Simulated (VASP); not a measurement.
A run of VASP 6.6.1:

Contents of INCAR:

```
ALGO = Normal
EDIFF = 1E-7
ENCUT = 520
GGA = PE
ISIF = 2
ISMEAR = 0
LASPH = T
LCHARG = T
LELF = T
LREAL = F
LVHAR = T
LWAVE = F
NBANDS = 36
NELM = 100
PREC = Accurate
SIGMA = 0.1
```

File KPOINTS:

```
k-points
0
Gamma
  3 3 3
```

Contents of POSCAR:

```
BaAuS
1.0
    3.1420030000      3.9125520000      0.0000000000
    3.1420030000     -3.9125520000      0.0000000000
    0.0000000000      0.0000000000     -6.4993220000
Ba Au S
2 2 2
Direct
    0.3713646226      0.6258903132      0.7466531124
    0.6242654670      0.3701530616      0.2514962330
    0.0006078342     -0.0013847272      0.0018575784
    0.0020053867      0.0050433016      0.4988257237
    0.7936524155      0.2115850079      0.7534681310
    0.2090106943      0.7828852396      0.2502614888
```

Potentials or basis: VASP PAW PBE potentials, release 64 (Ba_sv, Au, S).

Run with:

```console
$ cat potpaw_PBE.64/Ba_sv/POTCAR potpaw_PBE.64/Au/POTCAR potpaw_PBE.64/S/POTCAR > POTCAR
$ mpirun -np 1 vasp_std > vasp.out
```

Hardware: 1 thread of Intel(R) Xeon(R) Platinum 8488C (Sapphire Rapids), with other jobs on the host.

Task: How long does it take, and how much memory?

Result: It took 75 s on 1 thread of Intel(R) Xeon(R) Platinum 8488C (Sapphire Rapids), on a shared host, peak memory 0.3 GiB. Counts: scf iterations 17, k points 14.
